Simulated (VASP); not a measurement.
A convergence study with VASP on SrO (rock salt): a few settings are varied, all else stays as given below, so the limit is that of these other settings. The cell's lengths are 1 % over those of the tabulated start and one atom is moved, so it is off equilibrium.

```
SrO
1.0
    0.00000     2.60580     2.60580
    2.60580     0.00000     2.60580
    2.60580     2.60580     0.00000
Sr O
1 1
Direct
  0.00000   0.00000   0.00000
  0.48837   0.51163   0.51163
```

Computed with PBE GGA, VASP's PBE PAW potentials (set 64) (plane waves; VASP 6.6.1). The last row used: 700 eV cut-off, 8×8×8 Γ-centred mesh, Gaussian smearing of 0.050 eV, potentials Sr_sv O.

| setting | E (eV/atom) | pressure (GPa) | electronic steps |
|---|---|---|---|
| ALGO = Normal, EDIFF = 1E-2 | -6.0275 | 0.08 | 9 |
| ALGO = Normal, EDIFF = 1E-3 | -6.0280 | -0.02 | 10 |
| ALGO = Normal, EDIFF = 1E-4 | -6.0281 | -0.31 | 12 |
| ALGO = Normal, EDIFF = 1E-5 | -6.0281 | -0.32 | 13 |
| ALGO = Normal, EDIFF = 1E-6 | -6.0281 | -0.33 | 14 |
| ALGO = Normal, EDIFF = 1E-8 | -6.0281 | -0.33 | 18 |
| ALGO = Normal, EDIFF = 1E-9 | -6.0281 | -0.33 | 18 |
| ALGO = Fast, EDIFF = 1E-2 | -6.0258 | 0.12 | 9 |
| ALGO = Fast, EDIFF = 1E-3 | -6.0279 | -0.15 | 11 |
| ALGO = Fast, EDIFF = 1E-4 | -6.0281 | -0.29 | 13 |
| ALGO = Fast, EDIFF = 1E-5 | -6.0281 | -0.39 | 16 |
| ALGO = Fast, EDIFF = 1E-6 | -6.0281 | -0.33 | 22 |
| ALGO = Fast, EDIFF = 1E-7 | -6.0281 | -0.34 | 30 |
| ALGO = Fast, EDIFF = 1E-8 | -6.0281 | -0.33 | 33 |
| ALGO = Fast, EDIFF = 1E-9 | -6.0281 | -0.33 | 36 |
| ALGO = All, EDIFF = 1E-2 | -6.0266 | -1.11 | 10 |
| ALGO = All, EDIFF = 1E-3 | -6.0277 | -0.46 | 12 |
| ALGO = All, EDIFF = 1E-4 | -6.0281 | -0.25 | 15 |
| ALGO = All, EDIFF = 1E-5 | -6.0281 | -0.34 | 18 |
| ALGO = All, EDIFF = 1E-6 | -6.0281 | -0.34 | 20 |
| ALGO = All, EDIFF = 1E-7 | -6.0281 | -0.33 | 24 |
| ALGO = All, EDIFF = 1E-8 | -6.0281 | -0.33 | 30 |
| ALGO = All, EDIFF = 1E-9 | -6.0281 | -0.33 | 43 |

Left out are rungs that failed or repeat a setting and relaxations that didn't move; long series are thinned to 24 rows.

The compound is SrO in the rock salt structure. The cell was not relaxed at this level, it is distorted from the ideal structure.
